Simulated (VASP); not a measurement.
# SbPbBrO2 (P2_1/m) in VASP: single point with PBE

Aim: the single point of SbPbBrO2 with PBE.

All numbers are computed with VASP 6.6.1; they aren't measurements. Logs are shortened: lines on timing, memory, paths and dates and some standing lists are left out, and cuts for length are marked.

## (1) The cell of the first run

Symmetry: P2_1/m, No. 11, monoclinic system. The conventional cell has a = 5.982 Å, b = 6.047 Å, c = 7.952 Å, α = 90.00°, β = 106.71°, γ = 90.00°. Within 2.6 Å of Sb (site symmetry m) lie 2 O at 1.94 Å. Pb (site symmetry m) has 4 O at 2.35 to 2.48 Å within 3.1 Å. Within 4.1 Å of Br (site symmetry m) lie 4 Sb at 2.87 to 3.77 Å and 6 O at 3.60 to 3.95 Å and 3 Pb at 3.87 to 3.96 Å and 2 Br at 4.09 Å. O (site symmetry 1) has 1 Sb at 1.94 Å and 2 Pb at 2.35 to 2.48 Å within 2.6 Å.

## (2) Single point, PBE

Contents of INCAR:

```
PREC = Accurate
ENCUT = 520
EDIFF = 1E-6
ISMEAR = 0
SIGMA = 0.1
LREAL = False
LASPH = True
NELM = 100
ALGO = Normal
ISIF = 2
LWAVE = False
LCHARG = False
GGA = PE
NBANDS = 49
```

Contents of KPOINTS:

```
regular mesh
0
Gamma
  4 4 4
```

Contents of POSCAR:

```
SbPbBrO2
1.0
    5.9802986338      0.0000000000      0.1617164429
    0.0000000000      6.0466242176      0.0000000000
   -2.4917821106      0.0000000000      7.5516381282
Sb Pb Br O
2 2 2 4
Direct
    0.7569788707      0.7500000000      0.1582467141
    0.2430211293      0.2500000000      0.8417532859
    0.8877116302      0.7500000000      0.6098470564
    0.1122883698      0.2500000000      0.3901529436
    0.2182785355      0.7500000000      0.1188686208
    0.7817214645      0.2500000000      0.8811313792
    0.8219341872      0.9755320640      0.3400916844
    0.1780658128      0.4755320640      0.6599083156
    0.1780658128      0.0244679360      0.6599083156
    0.8219341872      0.5244679360      0.3400916844
```

Potentials or basis: VASP PAW PBE potentials, release 64 (Sb, Pb_d, Br, O).

Run with:

```bash
$ cat potpaw_PBE.64/Sb/POTCAR potpaw_PBE.64/Pb_d/POTCAR potpaw_PBE.64/Br/POTCAR potpaw_PBE.64/O/POTCAR > POTCAR
$ mpirun -np 1 vasp_std > vasp.out
```

OUTCAR:

```text
PREC = Accurate
   ENCUT = 520
   EDIFF = 1E-6
   ISMEAR = 0
   LREAL = False
   LASPH = True
   NELM = 100
   ISIF = 2
   GGA = PE

 ion  position               nearest neighbor table
   1  0.757  0.750  0.158-   7 1.94  10 1.94   5 2.87   5 3.15   3 3.45   4 3.85   4 3.85
   2  0.243  0.250  0.842-   8 1.94   9 1.94   6 2.87   6 3.15   4 3.45   3 3.85   3 3.85
   3  0.888  0.750  0.610-   8 2.35   9 2.35   7 2.48  10 2.48   1 3.45   2 3.85   2 3.85   4 3.92
                             4 3.92
   4  0.112  0.250  0.390-   7 2.35  10 2.35   9 2.48   8 2.48   2 3.45   1 3.85   1 3.85   3 3.92
                             3 3.92
   5  0.218  0.750  0.119-   1 2.87   1 3.15
   6  0.782  0.250  0.881-   2 2.87   2 3.15
   7  0.822  0.976  0.340-   1 1.94   4 2.35   3 2.48
   8  0.178  0.476  0.660-   2 1.94   3 2.35   4 2.48
   9  0.178  0.024  0.660-   2 1.94   3 2.35   4 2.48
  10  0.822  0.524  0.340-   1 1.94   4 2.35   3 2.48

  LATTYP: Found a simple monoclinic cell.
 ALAT       =     5.9824847645
 B/A-ratio  =     1.0107212063
 C/A-ratio  =     1.3292336822
 COS(beta)  =    -0.2875633462

  Lattice vectors:

 A1 = (   5.9802986338,   0.0000000000,   0.1617164429)
 A2 = (   0.0000000000,   6.0466242176,   0.0000000000)
 A3 = (  -2.4917821106,   0.0000000000,   7.5516381282)

Analysis of symmetry for initial positions (statically):
=====================================================================
 Subroutine PRICEL returns:
 Original cell was already a primitive cell.

 Routine SETGRP: Setting up the symmetry group for a
 simple monoclinic supercell.

 Subroutine GETGRP returns: Found  4 space group operations
 (whereof  2 operations were pure point group operations)
 out of a pool of  4 trial point group operations.

The static configuration has the point symmetry S_2 .
 The point group associated with its full space group is C_2h.

Analysis of symmetry for dynamics (positions and initial velocities):
=====================================================================
 Subroutine PRICEL returns:
 Original cell was already a primitive cell.

 Routine SETGRP: Setting up the symmetry group for a
 simple monoclinic supercell.

 Subroutine GETGRP returns: Found  4 space group operations
 (whereof  2 operations were pure point group operations)
 out of a pool of  4 trial point group operations.

The dynamic configuration has the point symmetry S_2 .
 The point group associated with its full space group is C_2h.

 Subroutine INISYM returns: Found  4 space group operations
 (whereof  2 operations are pure point group operations),
 and found     1 'primitive' translations

----------------------------------------------------------------------------------------

                                     Primitive cell

  volume of cell :     275.5085

  direct lattice vectors                    reciprocal lattice vectors
     5.980298634  0.000000000  0.161716443     0.165736896  0.000000000  0.054687503
     0.000000000  6.046624218  0.000000000     0.000000000  0.165381536  0.000000000
    -2.491782111  0.000000000  7.551638128    -0.003549214  0.000000000  0.131250480

  length of vectors
     5.982484764  6.046624218  7.952120252     0.174526335  0.165381536  0.131298460

  position of ions in fractional coordinates (direct lattice)
     0.756978871  0.750000000  0.158246714
     0.243021129  0.250000000  0.841753286
     0.887711630  0.750000000  0.609847056
     0.112288370  0.250000000  0.390152944
     0.218278535  0.750000000  0.118868621
     0.781721465  0.250000000  0.881131379
     0.821934187  0.975532064  0.340091684
     0.178065813  0.475532064  0.659908316
     0.178065813  0.024467936  0.659908316
     0.821934187  0.524467936  0.340091684

  ion indices of the primitive-cell ions
   primitive index   ion index
                 1           1
                 2           2
                 3           3
                 4           4
                 5           5
                 6           6
                 7           7
                 8           8
                 9           9
                10          10

----------------------------------------------------------------------------------------

 KPOINTS: regular mesh

Automatic generation of k-mesh.
 Grid dimensions read from file:
 generate k-points for:    4    4    4

 Generating k-lattice:

  Cartesian coordinates                     Fractional coordinates (reciprocal lattice)
     0.041434224  0.000000000  0.013671876     0.250000000  0.000000000 -0.000000000
     0.000000000  0.041345384  0.000000000     0.000000000  0.250000000  0.000000000
    -0.000887304  0.000000000  0.032812620     0.000000000  0.000000000  0.250000000

  Length of vectors
     0.043631584  0.041345384  0.032824615

  Shift w.r.t. Gamma in fractional coordinates (k-lattice)
     0.000000000  0.000000000  0.000000000

 Subroutine IBZKPT returns following result:
 ===========================================

 Found     30 irreducible k-points:

 Following reciprocal coordinates:
            Coordinates               Weight
  0.000000  0.000000  0.000000      1.000000
  0.250000  0.000000  0.000000      2.000000
  0.500000  0.000000  0.000000      1.000000
  0.000000  0.250000  0.000000      2.000000
  0.250000  0.250000  0.000000      4.000000
  0.500000  0.250000  0.000000      2.000000
[... 16 lines left out ...]
  0.250000  0.000000  0.500000      2.000000
  0.500000  0.000000  0.500000      1.000000
 [... further k-points ...]
   k-points           NKPTS =     30   k-points in BZ     NKDIM =     30   number of bands    NBANDS=     49
   number of dos      NEDOS =    301   number of ions     NIONS =     10
   total plane-waves  NPLWV = 138240
   dimension x,y,z NGX =    48 NGY =   48 NGZ =   60
   dimension x,y,z NGXF=    96 NGYF=   96 NGZF=  120
   ions per type =               2   2   2   4
   NGX,Y,Z   is equivalent  to a cutoff of  13.34, 13.20, 12.54 a.u.
   NGXF,Y,Z  is equivalent  to a cutoff of  26.68, 26.39, 25.09 a.u.
 SYSTEM =  unknown system
   PREC   = accura    normal or accurate (medium, high low for compatibility)
   ISTART =      0    job   : 0-new  1-cont  2-samecut
   ICHARG =      2    charge: 1-file 2-atom 10-const
   ISPIN  =      1    spin polarized calculation?
   LNONCOLLINEAR =      F non collinear calculations
   LSORBIT =      F    spin-orbit coupling
   LASPH  =      T    aspherical Exc in radial PAW
   ENCUT  =  520.0 eV  38.22 Ry    6.18 a.u.  11.12 11.24 14.79*2*pi/ulx,y,z
   NELM   =    100;   NELMIN=  2; NELMDL= -5     # of ELM steps
   EDIFF  = 0.1E-05   stopping-criterion for ELM
   LREAL  =      F    real-space projection
   EDIFFG = 0.1E-04   stopping-criterion for IOM
   NSW    =      0    number of steps for IOM
   IBRION =     -1    ionic relax: 0-MD 1-quasi-New 2-CG
   NFREE  =      0    steps in history (QN), initial steepest desc. (CG)
   ISIF   =      2    stress and relaxation
   ISYM   =      2    0-nonsym 1-usesym 2-fastsym
   POTIM  = 0.5000    time-step for ionic-motion
   TEBEG  =    0.0;   TEEND  =   0.0 temperature during run
   PSTRESS=    0.0 pullay stress
   NELECT =      76.0000    total number of electrons
   NUPDOWN=      -1.0000    fix difference up-down
   EMIN   =  10.00;   EMAX   =-10.00  energy-range for DOS
   EFERMI =   0.00;   METHOD = LEGACY
   ISMEAR =     0;   SIGMA  =   0.10  broadening in eV -4-tet -1-fermi 0-gaus
   EFERMI_NEDOS =   21; number of points for ismear=-14 and -15
   IALGO  =     38    algorithm
   IMIX   =      4    mixing-type and parameters
     AMIX     =   0.40;   BMIX     =  1.00
     AMIX_MAG =   1.60;   BMIX_MAG =  1.00
  volume/ion in A,a.u.               =      27.55       185.92
  Fermi-wavevector in a.u.,A,eV,Ry     =   1.065699  2.013878 15.452319  1.135713
  Thomas-Fermi vector in A             =   2.201259
   LORBIT       =      0    0 simple, 1 ext, 2 COOP (PROOUT), +10 PAW based schemes
   GGA     = PE    functional components
   LHFCALC =     F    Hartree Fock is set to
   AEXX    =    0.0000 exact exchange contribution
   IVDW    =     0    specifies the selected vdW correction
   LEPSILON=     F    determine dielectric tensor
   LRPA    =     F    only Hartree local field effects (RPA)
 non-spin polarized calculation
 Gauss-broadening in eV      SIGMA  =   0.10
  energy-cutoff  :      520.00
  volume of cell :      275.51
 maximum number of plane-waves:      7444
 NGX is ok and might be reduce to    48
   NGX = 23   NGY = 23   NGZ = 29

 number of electron      76.0000009 magnetization

 Free energy of the ion-electron system (eV)
  ---------------------------------------------------
  ext. energy  EPLUGINS =         0.00000000
  ---------------------------------------------------
  free energy    TOTEN  =       -49.51591117 eV

  energy without entropy =      -49.51591117  energy(sigma->0) =      -49.51591117

 E-fermi :   2.0252     XC(G=0):  -8.0555

 val. band max:        1.5458620996   @ k =   0.5000   0.0000   0.0000
 cond. band min:       3.4636445378   @ k =   0.5000   0.2500   0.5000
 fundamental gap:      1.9177824382
 Fermi energy:         2.0251564868

 k-point     1 :       0.0000    0.0000    0.0000
  band No.  band energies     occupation
      1     -16.3138      2.00000
      2     -16.1403      2.00000
      3     -15.5133      2.00000
      4     -15.3814      2.00000
      5     -13.8726      2.00000
      6     -13.8489      2.00000
[... 41 lines left out ...]
     48       7.4939      0.00000
     49       7.6271      0.00000

 k-point     2 :       0.2500    0.0000    0.0000
  band No.  band energies     occupation
      1     -16.3089      2.00000
      2     -16.1395      2.00000
      3     -15.5133      2.00000
      4     -15.3825      2.00000
      5     -13.8721      2.00000
      6     -13.8487      2.00000
[... 41 lines left out ...]
     48       7.4614      0.00000
     49       7.5106      0.00000

 k-point     3 :       0.5000    0.0000    0.0000
  band No.  band energies     occupation
      1     -16.3040      2.00000
      2     -16.1388      2.00000
      3     -15.5133      2.00000
      4     -15.3835      2.00000
      5     -13.8717      2.00000
      6     -13.8485      2.00000
[... 1081 lines left out ...]
     48       7.5043      0.00000
     49       7.7440      0.00000

 k-point    24 :       0.5000    0.0000    0.5000
  band No.  band energies     occupation
      1     -16.3042      2.00000
      2     -16.1375      2.00000
      3     -15.5140      2.00000
      4     -15.3830      2.00000
      5     -13.8714      2.00000
      6     -13.8487      2.00000
[... 41 lines left out ...]
     48       7.6523      0.00000
     49       7.7342      0.00000

 [... further k-points ...]
[... 5 lines left out ...]
  --------------------------------------------------------------------------------------
  -------------------------------------------------------------------------------------
  Total        0.0041854      0.3132105      0.5737295      0.0000000      0.0000000      0.1145619
  in kB        0.0243394      1.8214277      3.3364359      0.0000000      0.0000000      0.6662174
  external PRESSURE =       1.7274010 kB  Pullay stress =       0.0000000 kB

 VOLUME and BASIS-vectors are now :
 -----------------------------------------------------------------------------
  energy-cutoff  :      520.00
  volume of cell :      275.51
      direct lattice vectors                 reciprocal lattice vectors
     5.980298634  0.000000000  0.161716443     0.165736896  0.000000000  0.054687503
     0.000000000  6.046624218  0.000000000     0.000000000  0.165381536  0.000000000
    -2.491782111  0.000000000  7.551638128    -0.003549214  0.000000000  0.131250480

 POSITION                                       TOTAL-FORCE (eV/Angst)
 -----------------------------------------------------------------------------------
      4.13264      4.53497      1.31744         0.017701      0.000000     -0.183859
     -0.64413      1.51166      6.39592        -0.017701     -0.000000      0.183859
      3.78917      4.53497      4.74890        -0.017283      0.000000      0.023957
     -0.30066      1.51166      2.96445         0.017283      0.000000     -0.023957
      1.00918      4.53497      0.93295        -0.017135     -0.000000      0.001928
      2.47934      1.51166      6.78040         0.017135      0.000000     -0.001928
      4.06798      5.89868      2.70117         0.005784      0.088967      0.080993
     -0.57946      2.87536      5.01218        -0.005784      0.088967     -0.080993
     -0.57946      0.14795      5.01218        -0.005784     -0.088967     -0.080993
      4.06798      3.17126      2.70117         0.005784     -0.088967      0.080993
 -----------------------------------------------------------------------------------
    total drift:                                0.000000     -0.000000      0.000000

  FREE ENERGIE OF THE ION-ELECTRON SYSTEM (eV)
  ---------------------------------------------------
  free  energy   TOTEN  =       -49.5159111659 eV

  energy  without entropy=      -49.5159111659  energy(sigma->0) =      -49.51591117
```

It took 9.2 min on 1 thread of Intel Xeon Platinum 8375C at 2.90GHz (Ice Lake), shared host; peak memory 0.61 GiB.

Results:

```yaml
Free_energy: -49.5159 eV
Pressure: 0.2 GPa
Largest_force: 0.185 eV/Å
Band_gap_on_the_k_mesh: 1.92 eV (least direct gap 2.07 eV)
```

Forces on the atoms (eV/Å):
```
Sb   0.018  0.000 -0.184
Sb  -0.018  0.000  0.184
Pb  -0.017  0.000  0.024
Pb   0.017  0.000 -0.024
Br  -0.017  0.000  0.002
Br   0.017  0.000 -0.002
O    0.006  0.089  0.081
O   -0.006  0.089 -0.081
O   -0.006 -0.089 -0.081
O    0.006 -0.089  0.081
```

Caveat: spin-orbit coupling is left out, which moves the levels of the heavy elements.
